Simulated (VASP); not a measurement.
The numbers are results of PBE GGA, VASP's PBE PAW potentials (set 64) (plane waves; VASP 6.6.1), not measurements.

VASP ran on this input.

KPOINTS:
```
Automatic mesh
0
Gamma
16 16 8
0 0 0
```

### INCAR
```
ALGO=Fast
EDIFF=1E-5
EDIFFG=-0.03
ENCUT=400
GGA=PE
IBRION=2
ISIF=2
ISMEAR=1
LASPH=.TRUE.
LCHARG=.FALSE.
LREAL=.FALSE.
LWAVE=.TRUE.
NELM=100
NELMIN=4
NSW=20
PREC=Normal
SIGMA=0.1
SYSTEM=Mg
```

**POSCAR**
```
Mg
1.0
  1.6051482168  -2.7801987190   0.0000000000
  1.6051482168   2.7801987190   0.0000000000
  0.0000000000   0.0000000000   5.1134591388
Mg
2
direct
  0.3333330000   0.6666670000   0.2500000000
  0.6666670000   0.3333330000   0.7500000000
```

POTCAR, in this order: Mg (PBE.64 set). Program: vasp_std.

What VASP printed:

**OSZICAR**
```
       N       E                     dE             d eps       ncg     rms          rms(c)
DAV:   1    -0.497211029525E+00   -0.49721E+00   -0.11428E+03  1806   0.384E+02
DAV:   2    -0.300331264295E+01   -0.25061E+01   -0.23536E+01  2490   0.254E+01
DAV:   3    -0.302114333730E+01   -0.17831E-01   -0.17736E-01  2520   0.282E+00
DAV:   4    -0.302118443372E+01   -0.41096E-04   -0.41095E-04  2592   0.120E-01
DAV:   5    -0.302118465184E+01   -0.21812E-06   -0.21787E-06  2448   0.561E-03    0.961E-01
RMM:   6    -0.301513189502E+01    0.60528E-02   -0.49258E-04  1800   0.267E-01    0.615E-01
RMM:   7    -0.300767741496E+01    0.74545E-02   -0.20666E-03  1800   0.504E-01    0.328E-02
RMM:   8    -0.300769584815E+01   -0.18433E-04   -0.92194E-05  1798   0.109E-01    0.770E-03
RMM:   9    -0.300769572102E+01    0.12713E-06   -0.85676E-06  1347   0.283E-02
   1 F= -.30076957E+01 E0= -.30076690E+01  d E =-.300770E+01
```

**OUTCAR**
```
------------------------ aborting loop because EDIFF is reached ----------------------------------------
  FORCE on cell =-STRESS in cart. coord.  units (eV):
  Direction    XX          YY          ZZ          XY          YZ          ZX
  --------------------------------------------------------------------------------------
  Total       -0.0387699     -0.0387699      0.1557076      0.0000000     -0.0000000      0.0000000
  in kB       -1.3610348     -1.3610352      5.4661879      0.0000000     -0.0000000      0.0000000
  external PRESSURE =       0.9147060 kB  Pullay stress =       0.0000000 kB
  volume of cell :       45.64
      direct lattice vectors                 reciprocal lattice vectors
     1.605148217 -2.780198719  0.000000000     0.311497714 -0.179843260  0.000000000
     1.605148217  2.780198719  0.000000000     0.311497714  0.179843260  0.000000000
     0.000000000  0.000000000  5.113459139     0.000000000  0.000000000  0.195562333
 POSITION                                       TOTAL-FORCE (eV/Angst)
 -----------------------------------------------------------------------------------
      1.60515      0.92673      1.27836         0.000000      0.000000      0.000000
      1.60515     -0.92673      3.83509        -0.000000     -0.000000      0.000000
 -----------------------------------------------------------------------------------
    total drift:                                0.000001     -0.000006      0.000001
  FREE ENERGIE OF THE ION-ELECTRON SYSTEM (eV)
  ---------------------------------------------------
  free  energy   TOTEN  =        -3.0076957210 eV

  energy  without entropy=       -3.0076155018  energy(sigma->0) =       -3.00766898

 reached required accuracy - stopping structural energy minimisation
```
(Selected blocks of OUTCAR.)

The compound is Mg in the hcp structure. Only the atoms were free to move (ISIF=2). The cell was held fixed and is still under stress, compressed along c and stretched in the plane, so its c/a ratio isn't the equilibrium one.
